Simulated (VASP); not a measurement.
**A VASP 6.6.1 single-point calculation on LuScO3**

INCAR

```
NBANDS = 19
GGA = PE
LCHARG = .FALSE.
ISIF = 2
ENCUT = 520
EDIFF = 1E-7
LREAL = .FALSE.
PREC = Accurate
IBRION = -1
NSW = 0
LASPH = .TRUE.
LWAVE = .FALSE.
NELM = 80
SIGMA = 0.02
ISMEAR = -1
```

KPOINTS

```
KPOINTS created by Atomic Simulation Environment
0
Gamma
6 6 6
0 0 0
```

POSCAR

```
Lu Sc O
 1.0000000000000000
     4.1242209388999997    0.0000000000000000    0.0000000000000000
     0.0000000000000000    4.1242209388999997    0.0000000000000000
     0.0000000000000000    0.0000000000000000    3.9117887730000001
 Lu  Sc  O
   1   1   3
Cartesian
  0.0000000000000000  0.0000000000000000  0.0000000000000000
  2.0621104694499994  2.0621104694499994  1.9558943865000000
  2.0621104694499994  2.0621104694499994  0.0000000000000000
  2.0621104694499994  0.0000000000000000  1.9558943865000000
  0.0000000000000000  2.0621104694499994  1.9558943865000000
```

The recommended PBE PAW datasets give the neutral cell 38 valence electrons.

Command

```
mpirun -np 1 vasp_std
```

Question: Predict the outcome of this run.

Answer: It converged. Results: pressure -5.7 GPa.

OSZICAR

```
N       E                     dE             d eps       ncg     rms          rms(c)
DAV:   1     0.494942540054E+03    0.49494E+03   -0.18963E+04  2381   0.229E+03
DAV:   2     0.543456046235E+02   -0.44060E+03   -0.44060E+03  2629   0.925E+02
DAV:   3    -0.216490781206E+02   -0.75995E+02   -0.75995E+02  2768   0.280E+02
DAV:   4    -0.410949626961E+02   -0.19446E+02   -0.19446E+02  2653   0.115E+02
DAV:   5    -0.469859222174E+02   -0.58910E+01   -0.58910E+01  2680   0.579E+01    0.235E+01
DAV:   6    -0.399448510663E+02    0.70411E+01   -0.68797E+01  2645   0.911E+01    0.133E+01
DAV:   7    -0.400292817266E+02   -0.84431E-01   -0.59173E+00  2632   0.270E+01    0.852E+00
DAV:   8    -0.400189751166E+02    0.10307E-01   -0.17737E+00  2616   0.186E+01    0.123E+00
DAV:   9    -0.400509916130E+02   -0.32016E-01   -0.49060E-01  2552   0.700E+00    0.477E-01
DAV:  10    -0.400604205262E+02   -0.94289E-02   -0.11842E-01  2848   0.358E+00    0.162E-01
...
DAV:  18    -0.400658545091E+02   -0.11461E-04   -0.11507E-04  1074   0.314E-02    0.130E-03
DAV:  19    -0.400658600751E+02   -0.55660E-05   -0.56232E-05  1129   0.241E-02    0.532E-04
DAV:  20    -0.400658630789E+02   -0.30038E-05   -0.30070E-05   955   0.152E-02    0.315E-04
DAV:  21    -0.400658647568E+02   -0.16779E-05   -0.16844E-05  1067   0.124E-02    0.274E-04
DAV:  22    -0.400658656294E+02   -0.87261E-06   -0.87519E-06   859   0.902E-03    0.203E-04
DAV:  23    -0.400658660897E+02   -0.46032E-06   -0.46259E-06   850   0.661E-03    0.914E-05
DAV:  24    -0.400658663341E+02   -0.24439E-06   -0.24525E-06   841   0.517E-03    0.940E-05
DAV:  25    -0.400658664617E+02   -0.12756E-06   -0.13015E-06   814   0.428E-03    0.570E-05
DAV:  26    -0.400658665291E+02   -0.67441E-07   -0.69167E-07   802   0.356E-03
   1 F= -.40065867E+02 E0= -.40065867E+02  d E =-.585740E-12
```

One setting is odd (too few bands), but here it hardly changes the result.

On sound settings PBE gives a gap of 1.68 eV on its mesh and a pressure of -5.7 GPa for the intended cell. This run's energy (σ→0) differs from it by 0 meV an atom.

Time and hardware: the VASP run behind this (5 atoms in its input) needed 65 s of wall time on one MPI rank of Intel Xeon Platinum 8488C. The host was shared, so the time is rough.
